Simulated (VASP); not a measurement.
Method: PBE GGA, VASP's PBE PAW potentials (set 64) (plane waves; VASP).

VASP ran on this input.

File KPOINTS:
```
Automatic
0
Gamma
9 9 1
0 0 0
```

### POSCAR
```
Ag(100) slab
1
    2.9327064093     0.0000000000     0.0000000000
    0.0000000000     2.9327064093     0.0000000000
    0.0000000000     0.0000000000    31.8006716294
Ag
8
Direct
  0.0000000000   0.5000000000   0.2722797375
  0.5000000000   0.0000000000   0.3364285189
  0.0000000000   0.5000000000   0.4022280343
  0.5000000000   0.0000000000   0.4673107277
  0.0000000000   0.5000000000   0.5326892723
  0.5000000000   0.0000000000   0.5977719657
  1.0000000000   0.5000000000   0.6635714811
  0.5000000000   0.0000000000   0.7277202625
```

### INCAR
```
SYSTEM=Ag(100) slab
PREC=Normal; ENCUT=400; LREAL=.FALSE.
LASPH=.TRUE.
EDIFF=1E-6; NELM=100; NELMIN=4
ALGO=Normal; LMAXMIX=4
ISMEAR=1; SIGMA=0.1
GGA=PE
LWAVE=.FALSE.; LCHARG=.FALSE.; LORBIT=11
LVHAR=.TRUE.
DIPOL=0.5 0.5 0.5
LDIPOL=.TRUE.; IDIPOL=3
```

POTCAR, in this order: Ag (PBE.64 set). Program: vasp_std. Read from the step before: WAVECAR.

Task: Estimate the energy per atom (σ→0), band gap (on the k-mesh).

Result: 
* **energy per atom (σ→0)**: -2.616 eV/atom
* **band gap (on the k-mesh)**: none (metal, semimetal or under 0.01 eV)

File OSZICAR:
```
       N       E                     dE             d eps       ncg     rms          rms(c)
DAV:   1    -0.209275762537E+02   -0.20928E+02   -0.42925E-03  1988   0.632E-01    0.654E-02
DAV:   2    -0.209278921829E+02   -0.31593E-03   -0.19913E-02  2104   0.138E+00    0.971E-02
DAV:   3    -0.209270383835E+02    0.85380E-03   -0.58315E-03  2224   0.772E-01    0.791E-03
DAV:   4    -0.209270400356E+02   -0.16521E-05   -0.28080E-05  1644   0.327E-02    0.244E-03
DAV:   5    -0.209270402417E+02   -0.20614E-06   -0.98540E-07  1056   0.694E-03
   1 F= -.20927040E+02 E0= -.20927349E+02  d E =0.925192E-03
```

The cell is a thin slab with vacuum, built from Ag (fcc): (100) face.
